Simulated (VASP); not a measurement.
## MnI with r2SCAN + U: from relaxation to properties

Aim: relax MnI, then compute properties on the relaxed cell. The steps: relaxing cell and atoms (r2SCAN + U), second relaxation, density, ELF and potential (r2SCAN + U), bands along the symmetry lines (r2SCAN + U), density of states (r2SCAN + U), bands along the symmetry lines (HSE06 + U) and a single point (r2SCAN + U), changed input. The cell is invented: it takes the structure of COD entry 9004456, CuI (space group 216 there), with some of its atoms replaced by other elements, volume scaled by an estimate. It may not be a known or stable phase. Left out of this account: 2 further runs (core levels: core levels are not valid at this level; relaxation: a spoilt try).

Program: VASP 6.6.1. Level of theory: r2SCAN, DFT+U (Mn d 6 eV), spin-polarised from a ferromagnetic start (one magnetic atom a cell); plane waves and PAW (I, Mn_pv), in the first sound run; inputs show where later runs differ. Results are calculated unless marked as measured.

**1. Set-up**

Before any relaxation, the start is as follows. Symmetry: F-43m, No. 216, cubic system. Conventional cell: a = 6.086 Å, b = 6.086 Å, c = 6.086 Å, α = 90.00°, β = 90.00°, γ = 90.00°. I has 4 Mn at 2.64 Å nearest. Nearest to Mn lie 4 I at 2.64 Å. It derives from CuI. it takes the structure of COD entry 9004456, CuI (space group 216 there), with some of its atoms replaced by other elements, volume scaled by an estimate. Farther neighbours and most contacts between anions are not listed.

As a file:

```
I Mn
1.0
     0.00000    3.04309    3.04309
     3.04309    0.00000    3.04309
     3.04309    3.04309    0.00000
I Mn
1 1
Direct
  0.00000 0.00000 0.00000
  0.25000 0.25000 0.25000
```

**2. Relaxing cell and atoms (r2SCAN + U)**

The start need not lie at this functional's minimum. ISIF = 3 frees volume, shape and positions, and EDIFFG sets the threshold on forces and stress at which the search stops. r2SCAN adds the kinetic-energy density, costs more than a GGA and is run with LASPH. A Hubbard U penalises fractional filling of the localised shell, which semilocal functionals favour.

File INCAR:

```
SYSTEM = MnI
PREC = Accurate
ENCUT = 400
EDIFF = 1E-06
NELM = 100
ISMEAR = -1
SIGMA = 0.05
LREAL = .FALSE.
ALGO = Normal
METAGGA = R2SCAN
LASPH = .TRUE.
ISPIN = 2
MAGMOM = 0 4
LDAU = .TRUE.
LDAUTYPE = 2
LDAUL = -1 2
LDAUU = 0 6
LDAUJ = 0 0
LDAUPRINT = 1
LMAXMIX = 4
LORBIT = 11
LWAVE = .FALSE.
LCHARG = .FALSE.
IBRION = 2
NSW = 60
ISIF = 3
EDIFFG = -0.01
```

File POSCAR:

```
MnI
1.0
    0.0000000000      3.0430870000      3.0430870000
    3.0430870000      0.0000000000      3.0430870000
    3.0430870000      3.0430870000      0.0000000000
I Mn
1 1
Direct
    0.0000000000      0.0000000000      0.0000000000
    0.2500000000      0.2500000000      0.2500000000
```

File KPOINTS:

```
Automatic mesh
0
Gamma
6 6 6
0 0 0
```

The projector-augmented-wave data sets are I and Mn_pv (PBE family, release 64).

On the command line:

```
mpirun -np 1 vasp_std
```

The log of the run:

```text
[banner, memory and clock lines left out]
running    1 mpi-ranks, on    1 nodes
 distrk:  each k-point on    1 cores,    1 groups
 distr:  one band on    1 cores,    1 groups

 POSCAR found type information on POSCAR I Mn
 POSCAR found :  2 types and       2 ions
|                                                                             |
|               ----> ADVICE to this user running VASP <----                  |
|                                                                             |
|     You enforced a specific xc type in the INCAR file but a different       |
|     [... a line on the potential file left out ...]
|     I HOPE YOU KNOW WHAT YOU ARE DOING!                                     |
|                                                                             |

 LDA part: xc-table for (None), standard interpolation
 POSCAR, INCAR and KPOINTS ok, starting setup
 FFT: planning ... GRIDC
 FFT: planning ... GRID_SOFT
 FFT: planning ... GRID
 WAVECAR not read
 entering main loop
       N       E                     dE             d eps       ncg     rms          rms(c)
DAV:   1     0.797731540122E+02    0.79773E+02   -0.10153E+04  1152   0.101E+03
DAV:   2    -0.336567863577E+02   -0.11343E+03   -0.11001E+03  1136   0.267E+02
DAV:   3    -0.378755522747E+02   -0.42188E+01   -0.41939E+01  1288   0.583E+01
DAV:   4    -0.379298011701E+02   -0.54249E-01   -0.54243E-01  1160   0.666E+00
DAV:   5    -0.379311938875E+02   -0.13927E-02   -0.13927E-02  1272   0.108E+00    0.101E+01
DAV:   6    -0.360921254790E+02    0.18391E+01   -0.10936E+01  1024   0.357E+01    0.122E+01
DAV:   7    -0.365781339902E+02   -0.48601E+00   -0.46916E-01  1032   0.754E+00    0.678E+00
DAV:   8    -0.365857316456E+02   -0.75977E-02   -0.11631E-01  1152   0.446E+00    0.441E+00
DAV:   9    -0.366210864439E+02   -0.35355E-01   -0.71790E-02  1112   0.250E+00    0.111E+00
DAV:  10    -0.366241729759E+02   -0.30865E-02   -0.87769E-03  1200   0.126E+00    0.421E-01
DAV:  11    -0.366236241962E+02    0.54878E-03   -0.27730E-03  1104   0.667E-01    0.201E-01
DAV:  12    -0.366237626979E+02   -0.13850E-03   -0.78490E-04  1112   0.330E-01    0.116E-01
DAV:  13    -0.366237902676E+02   -0.27570E-04   -0.35983E-04  1056   0.136E-01    0.504E-02
DAV:  14    -0.366237905113E+02   -0.24370E-06   -0.44431E-05  1192   0.585E-02    0.198E-02
DAV:  15    -0.366238140061E+02   -0.23495E-04   -0.68390E-06  1160   0.208E-02    0.822E-03
DAV:  16    -0.366237988619E+02    0.15144E-04   -0.36287E-06   936   0.163E-02    0.691E-03
DAV:  17    -0.366238085758E+02   -0.97139E-05   -0.63273E-07   704   0.946E-03    0.510E-03
DAV:  18    -0.366238108438E+02   -0.22680E-05   -0.14755E-07   536   0.371E-03    0.323E-03
DAV:  19    -0.366238078799E+02    0.29639E-05   -0.64190E-08   528   0.216E-03    0.100E-03
DAV:  20    -0.366238078789E+02    0.99544E-09   -0.11742E-08   536   0.107E-03
   1 F= -.36623808E+02 E0= -.36620933E+02  d E =-.366238E+02  mag=     4.2165
 curvature:   0.00 expect dE= 0.000E+00 dE for cont linesearch  0.000E+00
 trial: gam= 0.00000 g(F)=  0.466E-43 g(S)=  0.947E+00 ort = 0.000E+00 (trialstep = 0.100E+01)
 search vector abs. value=  0.947E+00
 bond charge predicted
       N       E                     dE             d eps       ncg     rms          rms(c)
DAV:   1    -0.555578014781E+02   -0.18934E+02   -0.31660E+02  1032   0.275E+02    0.547E+01
DAV:   2    -0.383207966383E+02    0.17237E+02   -0.18337E+02  1152   0.167E+02    0.510E+01
DAV:   3    -0.358246361658E+02    0.24962E+01   -0.72380E+01  1112   0.504E+01    0.181E+01
DAV:   4    -0.368545247161E+02   -0.10299E+01   -0.25616E+00  1200   0.134E+01    0.121E+01
DAV:   5    -0.369688426677E+02   -0.11432E+00   -0.16567E+00  1224   0.179E+01    0.502E+00
DAV:   6    -0.371029666872E+02   -0.13412E+00   -0.11668E+00  1160   0.612E+00    0.377E+00
DAV:   7    -0.371951623361E+02   -0.92196E-01   -0.11757E-01  1104   0.288E+00    0.243E+00
DAV:   8    -0.372000381615E+02   -0.48758E-02   -0.32392E-02  1160   0.225E+00    0.178E+00
DAV:   9    -0.372243425012E+02   -0.24304E-01   -0.45095E-02  1184   0.153E+00    0.600E-01
DAV:  10    -0.372262316880E+02   -0.18892E-02   -0.47491E-03  1128   0.613E-01    0.275E-01
DAV:  11    -0.372260450498E+02    0.18664E-03   -0.17009E-03  1184   0.491E-01    0.175E-01
DAV:  12    -0.372267095826E+02   -0.66453E-03   -0.17536E-03  1096   0.459E-01    0.209E-01
DAV:  13    -0.372268395496E+02   -0.12997E-03   -0.40875E-04  1136   0.221E-01    0.114E-01
DAV:  14    -0.372269068569E+02   -0.67307E-04   -0.67750E-05  1144   0.506E-02    0.512E-02
DAV:  15    -0.372268603400E+02    0.46517E-04   -0.29218E-05  1120   0.410E-02    0.219E-02
DAV:  16    -0.372268474015E+02    0.12939E-04   -0.15706E-05  1168   0.408E-02    0.933E-03
DAV:  17    -0.372268472762E+02    0.12529E-06   -0.70861E-06  1184   0.211E-02
   2 F= -.37226847E+02 E0= -.37222231E+02  d E =-.603039E+00  mag=     5.5003
[...]
3 F= -.37628396E+02 E0= -.37626958E+02  d E =-.100459E+01  mag=    -5.9751
[...]
4 F= -.37629688E+02 E0= -.37628919E+02  d E =-.100588E+01  mag=    -5.9874
 curvature:  -1.28 expect dE=-0.757E-02 dE for cont linesearch -0.757E-02
 ZBRENT: bracketing found
 ZBRENT: interpolating
 opt :   2.2429  next Energy=   -37.633727 (dE=-0.101E+01)
 bond charge predicted
       N       E                     dE             d eps       ncg     rms          rms(c)
DAV:   1    -0.377482667584E+02   -0.11858E+00   -0.24526E+00  1144   0.177E+01    0.348E+00
DAV:   2    -0.376240538443E+02    0.12421E+00   -0.25636E-01  1152   0.590E+00    0.246E+00
DAV:   3    -0.376338718989E+02   -0.98181E-02   -0.52362E-02  1024   0.208E+00    0.731E-01
DAV:   4    -0.376319876556E+02    0.18842E-02   -0.60910E-03  1304   0.509E-01    0.504E-01
DAV:   5    -0.376327541347E+02   -0.76648E-03   -0.27692E-03  1024   0.351E-01    0.209E-01
DAV:   6    -0.376329052145E+02   -0.15108E-03   -0.60862E-04  1200   0.201E-01    0.939E-02
DAV:   7    -0.376329596454E+02   -0.54431E-04   -0.97346E-05  1072   0.653E-02    0.365E-02
DAV:   8    -0.376329658401E+02   -0.61947E-05   -0.15244E-05  1192   0.314E-02    0.140E-02
DAV:   9    -0.376329713249E+02   -0.54848E-05   -0.28408E-06  1120   0.154E-02    0.531E-03
DAV:  10    -0.376329746651E+02   -0.33402E-05   -0.20112E-06   928   0.947E-03    0.341E-03
DAV:  11    -0.376329725891E+02    0.20760E-05   -0.29517E-07   808   0.449E-03    0.691E-04
DAV:  12    -0.376329724820E+02    0.10704E-06   -0.55181E-08   520   0.170E-03
   5 F= -.37632972E+02 E0= -.37631965E+02  d E =-.100916E+01  mag=    -5.9837
 curvature:  -0.68 expect dE=-0.184E-07 dE for cont linesearch -0.184E-07
 trial: gam=-0.00017 g(F)=  0.598E-42 g(S)=  0.269E-07 ort = 0.160E-03 (trialstep = 0.125E+01)
 search vector abs. value=  0.100E-09
 reached required accuracy - stopping structural energy minimisation
```

Run time: 14 min. Hardware: 1 MPI rank of AMD EPYC 7R43, shared host; peak memory 0.15 GiB.

Lines that name or quote the potential files are left out of all logs, and their timing lines are given in words.

From OUTCAR (step 2):

```text
ion  position               nearest neighbor table
   1  0.000  0.000  0.000-   2 2.64   2 2.64   2 2.64   2 2.64
   2  0.250  0.250  0.250-   1 2.64   1 2.64   1 2.64   1 2.64

  LATTYP: Found a face centered cubic cell.
 ALAT       =     6.0861740000

 Subroutine GETGRP returns: Found 24 space group operations
 (whereof 24 operations were pure point group operations)

The static configuration has the point symmetry T_d .

 Found     16 irreducible k-points:

   k-points           NKPTS =     16   k-points in BZ     NKDIM =     16   number of bands    NBANDS=     16

   dimension x,y,z NGX =    28 NGY =   28 NGZ =   28
   dimension x,y,z NGXF=    56 NGYF=   56 NGZF=   56

   ENCUT  =  400.0 eV  29.40 Ry    5.42 a.u.   7.02  7.02  7.02*2*pi/ulx,y,z

   NELECT =      20.0000    total number of electrons

 k-points in reciprocal lattice and weights: Automatic mesh
   0.00000000  0.00000000  0.00000000       0.005
   0.16666667  0.00000000  0.00000000       0.037
   0.33333333  0.00000000  0.00000000       0.037
   0.50000000  0.00000000  0.00000000       0.019
   0.16666667  0.16666667  0.00000000       0.028
   0.33333333  0.16666667  0.00000000       0.111
   0.50000000  0.16666667  0.00000000       0.111
  -0.33333333  0.16666667  0.00000000       0.111
  -0.16666667  0.16666667  0.00000000       0.056
[...]
-0.33333333  0.33333333  0.16666667       0.111
  -0.33333333  0.50000000  0.16666667       0.056

atom =   2  type =  2  l = 2

 onsite density matrix

spin component  1

  0.0083  0.0000  0.0000  0.0000 -0.0000
  0.0000  0.0083 -0.0000 -0.0000 -0.0000
  0.0000 -0.0000  0.0016 -0.0000  0.0000
  0.0000 -0.0000 -0.0000  0.0083 -0.0000
 -0.0000 -0.0000  0.0000 -0.0000  0.0016

spin component  2

  0.9466 -0.0000 -0.0000 -0.0000  0.0000
 -0.0000  0.9466  0.0000 -0.0000  0.0000
 -0.0000  0.0000  0.9449  0.0000  0.0000
 -0.0000 -0.0000  0.0000  0.9466  0.0000
  0.0000  0.0000  0.0000  0.0000  0.9449

 occupancies and eigenvectors

  o =  0.0016  v =  0.0000 -0.0000 -0.0751  0.0000  0.9972  0.0000  0.0000  0.0000  0.0000  0.0000      0.0000  0.0000  0.0000  0.0000  0.0000  0.0000  0.0000  0.0000  0.0000  0.0000
  o =  0.0016  v = -0.0000  0.0000  0.9972  0.0000  0.0751  0.0000  0.0000  0.0000  0.0000  0.0000      0.0000  0.0000  0.0000  0.0000  0.0000  0.0000  0.0000  0.0000  0.0000  0.0000
  o =  0.0083  v = -1.0000  0.0018 -0.0000  0.0015  0.0000  0.0000  0.0000  0.0000  0.0000  0.0000      0.0000  0.0000  0.0000  0.0000  0.0000  0.0000  0.0000  0.0000  0.0000  0.0000
  o =  0.0083  v = -0.0015 -0.0089  0.0000 -1.0000 -0.0000  0.0000  0.0000  0.0000  0.0000  0.0000      0.0000  0.0000  0.0000  0.0000  0.0000  0.0000  0.0000  0.0000  0.0000  0.0000
  o =  0.0083  v =  0.0018  1.0000 -0.0000 -0.0089  0.0000  0.0000  0.0000  0.0000  0.0000  0.0000      0.0000  0.0000  0.0000  0.0000  0.0000  0.0000  0.0000  0.0000  0.0000  0.0000
  o =  0.9449  v =  0.0000  0.0000  0.0000  0.0000  0.0000  0.0000  0.0000 -0.9927  0.0000  0.1209      0.0000  0.0000  0.0000  0.0000  0.0000  0.0000  0.0000  0.0000  0.0000  0.0000
  o =  0.9449  v =  0.0000  0.0000  0.0000  0.0000  0.0000  0.0000  0.0000  0.1209  0.0000  0.9927      0.0000  0.0000  0.0000  0.0000  0.0000  0.0000  0.0000  0.0000  0.0000  0.0000
  o =  0.9466  v =  0.0000  0.0000  0.0000  0.0000  0.0000  1.0000  0.0000  0.0000  0.0000  0.0000      0.0000  0.0000  0.0000  0.0000  0.0000  0.0000  0.0000  0.0000  0.0000  0.0000
  o =  0.9466  v =  0.0000  0.0000  0.0000  0.0000  0.0000  0.0000  0.3220 -0.0000 -0.9467  0.0000      0.0000  0.0000  0.0000  0.0000  0.0000  0.0000  0.0000  0.0000  0.0000  0.0000
  o =  0.9466  v =  0.0000  0.0000  0.0000  0.0000  0.0000  0.0000 -0.9467 -0.0000 -0.3220  0.0000      0.0000  0.0000  0.0000  0.0000  0.0000  0.0000  0.0000  0.0000  0.0000  0.0000

 average (electrostatic) potential at core
       1 -99.5972       2 -79.7028

 E-fermi :   2.8732

 spin component 1
 k-point     1 :       0.0000    0.0000    0.0000
  band No.  band energies     occupation
    ...
      4     -11.8173      1.00000
      5      -1.3360      1.00000
      6      -1.3360      1.00000
      7      -1.3360      1.00000
      8       2.4241      0.99987
      9       5.6671      0.00000
     10       5.6671      0.00000
     11       6.3999      0.00000
     12       6.3999      0.00000
     13       6.4000      0.00000
    ...

 k-point     2 :       0.1667    0.0000    0.0000
  band No.  band energies     occupation
    ...
      3     -45.8000      1.00000
      4     -11.7879      1.00000
      5      -1.7063      1.00000
      6      -1.3657      1.00000
      7      -1.3657      1.00000
      8       2.9866      0.09385
      9       5.5913      0.00000
     10       5.5913      0.00000
     11       5.8974      0.00000
     12       6.3454      0.00000
    ...

 k-point     3 :       0.3333    0.0000    0.0000
  band No.  band energies     occupation
    ...
      3     -45.8001      1.00000
      4     -11.7274      1.00000
      5      -2.2766      1.00000
      6      -1.4232      1.00000
      7      -1.4232      1.00000
      8       3.7585      0.00000
      9       5.5284      0.00000
     10       5.5286      0.00000
     11       5.5481      0.00000
     12       6.1477      0.00000
    ...

 k-point     4 :       0.5000    0.0000    0.0000
  band No.  band energies     occupation
    ...
      3     -45.8001      1.00000
      4     -11.6964      1.00000
      5      -2.5140      1.00000
      6      -1.4511      1.00000
      7      -1.4511      1.00000
      8       3.8901      0.00000
      9       5.5248      0.00000
     10       5.5250      0.00000
     11       5.5919      0.00000
     12       6.0313      0.00000
    ...

 k-point     5 :       0.1667    0.1667    0.0000
  band No.  band energies     occupation
    ...
      3     -45.8003      1.00000
      4     -11.7781      1.00000
      5      -1.7175      1.00000
      6      -1.4285      1.00000
      7      -1.4284      1.00000
      8       3.1837      0.00200
      9       5.3620      0.00000
     10       5.7595      0.00000
     11       5.8234      0.00000
     12       6.1898      0.00000
    ...

 k-point     6 :       0.3333    0.1667    0.0000
  band No.  band energies     occupation
    ...
      3     -45.8008      1.00000
      4     -11.7279      1.00000
      5      -2.1349      1.00000
      6      -1.5216      1.00000
      7      -1.5007      1.00000
      8       3.9557      0.00000
      9       5.1705      0.00000
     10       5.3355      0.00000
     11       5.7719      0.00000
     12       6.0812      0.00000
    ...

  Total        0.0006101      0.0006101      0.0006101      0.0000000     -0.0000000      0.0000000
  in kB        0.0101455      0.0101455      0.0101455      0.0000000     -0.0000000      0.0000000
  external PRESSURE =       0.0101455 kB  Pullay stress =       0.0000000 kB

  energy-cutoff  :      400.00
  volume of cell :       96.35
      direct lattice vectors                 reciprocal lattice vectors
    -0.000000000  3.638665018  3.638665018    -0.137413034  0.137413034  0.137413034
     3.638665018 -0.000000000  3.638665018     0.137413034 -0.137413034  0.137413034
     3.638665018  3.638665018 -0.000000000     0.137413034  0.137413034 -0.137413034

 POSITION                                       TOTAL-FORCE (eV/Angst)
 -----------------------------------------------------------------------------------
     -0.00000      0.00000      0.00000        -0.000000     -0.000000     -0.000000
      1.81933      1.81933      1.81933         0.000000      0.000000      0.000000
 -----------------------------------------------------------------------------------
    total drift:                                0.000044      0.000044      0.000044

  FREE ENERGIE OF THE ION-ELECTRON SYSTEM (eV)
  ---------------------------------------------------
  free  energy   TOTEN  =       -37.6329724820 eV

  energy  without entropy=      -37.6309580980  energy(sigma->0) =      -37.63196529

 reached required accuracy - stopping structural energy minimisation

 total charge
# of ion       s       p       d       tot
------------------------------------------
    1        1.514   2.816   0.016   4.346
    2        0.398   6.054   4.746  11.198
--------------------------------------------------
tot          1.912   8.870   4.762  15.545

 magnetization (x)
# of ion       s       p       d       tot
------------------------------------------
    1       -0.037  -0.100  -0.013  -0.150
    2       -0.309  -0.028  -4.691  -5.029
--------------------------------------------------
tot         -0.347  -0.128  -4.704  -5.179

[... 6 further parts left out ...]
```

CONTCAR:

```
MnI
   1.00000000000000
    -0.0000000000000000    3.6386650177245303    3.6386650177245303
     3.6386650177245303   -0.0000000000000000    3.6386650177245303
     3.6386650177245303    3.6386650177245303   -0.0000000000000000
  I               Mn
     1     1
Direct
     0.0000000000000000    0.0000000000000000    0.0000000000000000
     0.2500000000000000    0.2500000000000000    0.2500000000000000
```

The cell holds one magnetic atom, so no antiferromagnetic order fits into it. The k-mesh is coarse for a metal. The PAW data sets were made with PBE, which is usual practice but a small mismatch for other functionals. After so large a change of volume the plane waves of the start cell no longer fit, so the final stress carries a basis-set error. The run keeps the 24 symmetry operations of its start, so it cannot find a distortion of lower symmetry.

Step by step:

```csv
step,energy less that of the first step (eV),largest force (eV/Å),pressure (GPa),volume (Å³)
1,0.0000,0.0000,10.28,56.36
2,-0.6030,0.0000,4.23,72.44
3,-1.0046,0.0000,0.56,93.77
4,-1.0059,0.0000,-0.46,98.65
5,-1.0092,0.0000,0.00,96.35
```

```csv
cell as run,before,after,change
a (Å),4.304,5.146,+19.6 %
b (Å),4.304,5.146,+19.6 %
c (Å),4.304,5.146,+19.6 %
volume (Å³/atom),28.18,48.18,+71.0 %
```

The relaxed structure:

```xyz
2
Lattice="0.0000 3.6387 3.6387 3.6387 0.0000 3.6387 3.6387 3.6387 0.0000" Properties=species:S:1:pos:R:3 pbc="T T T"
I     0.0000    0.0000    0.0000
Mn    1.8193    1.8193    1.8193
```

This step gave:

```yaml
electrons: 20
bands: 16
irreducible_k_points: 16
symmetry_operations: 24
free_energy_toten: -37.63 eV
energy_at_zero_smearing: -37.63 eV
fermi_energy: 2.873 eV
pressure: 0.001015 GPa
moment_of_the_cell_from_the_last_line_of_the_log: -5.984 μB
metallic: yes
scf_cycles_over_all_ionic_steps: 93
```

Spin moment in the PAW sphere by atom:

```csv
atom,spin moment in the PAW sphere (μB)
I1,-0.15
Mn2,-5.03
```

It ends with forces that vanish by symmetry and a pressure of 0.00 GPa.

(Continued in part 2 of 6.)

[Lines on the potential files, build, host, timing and source positions are cut from VASP's logs without a mark.]

[Logs are printed without paths, hosts, clocks, repeated set-up lines and the standing remarks that a program may print on its own settings, such as how far it seeks lower states.]

[Hosts, paths, dates, database ids (printed as entryN), source tags and the programs' standing remarks are cut or masked in the printed files.]

[A measured line is paired with the nearest computed mode of its activity, which favours agreement.]

[In band tables of VASP the shares of atoms and orbitals are scaled to a sum of 1 inside the atoms' spheres.]
